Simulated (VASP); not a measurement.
Zn2BrN: single point with PBE

The system is Zn2BrN, a slab with vacuum.

```
Br Zn N
1.0
     5.88547    0.00000    0.00000
     0.02332    5.98463    0.00000
     0.00000    0.00000   14.71771
Br Zn N
4 8 4
Direct
  0.36696 0.42103 0.31134
  0.85747 0.60885 0.43843
  0.88058 0.07834 0.07256
  0.37691 0.89852 0.18510
  0.33844 0.64922 0.47050
  0.83885 0.37660 0.28038
  0.85276 0.87717 0.22232
  0.36121 0.14893 0.03775
  0.66958 0.47140 0.09870
  0.15098 0.53328 0.13871
  0.15475 0.02051 0.35820
  0.63108 0.01481 0.39718
  0.36933 0.43291 0.06183
  0.87731 0.58588 0.19462
  0.87618 0.06216 0.30934
  0.36762 0.94328 0.44318
```

The cell was built by a generator and needn't be a form met in nature.

```json
{
  "Program": "VASP 6.6.1",
  "Task": "single point",
  "Functional": "PBE",
  "Potentials or basis": "VASP PAW PBE potentials, release 64 (Br, Zn, N)",
  "Cutoff": "520 eV",
  "k mesh": "3 × 3 × 1, shifted",
  "Occupations": "fermi-dirac, width 0.1 eV",
  "Spin": "no spin polarisation"
}
```

The largest force is 5.477 eV/Å and the band gap on the k mesh is 1.20 eV, indirect (least direct gap 1.28 eV).

Forces in eV/Å, atoms in the order of the input:
```
Br   0.155 -0.151  0.722
Br   0.369 -0.670  0.860
Br  -0.015  0.119 -1.404
Br   0.129  0.378 -0.553
Zn  -0.401 -0.801 -0.841
Zn  -0.147 -1.535  1.427
Zn  -0.802 -1.504 -2.345
Zn  -0.494 -2.562  0.503
Zn   0.047  0.629  0.938
Zn   0.425 -0.050 -0.203
Zn   0.571  0.060  0.775
Zn   2.410  0.222 -1.357
N    1.114  2.091 -0.868
N   -0.774 -0.765 -2.558
N   -1.483  4.006  3.429
N   -1.104  0.534  1.476
```

Levels at points of the mesh, in eV from the valence-band top:
```tsv
k point	band 68	band 69	band 70	band 71	band 72	band 73	band 74	band 75	band 76	band 77
(0.50, 0.00, 0.00)	-0.92	-0.70	-0.39	-0.16	-0.11	1.63	2.00	3.49	4.05	4.50
```

It took 4.8 min on 1 thread of Intel(R) Xeon(R) 6975P-C (Granite Rapids), on a shared host, peak memory 0.6 GiB.

PBE gaps usually lie below the measured ones, often by a third to a half.
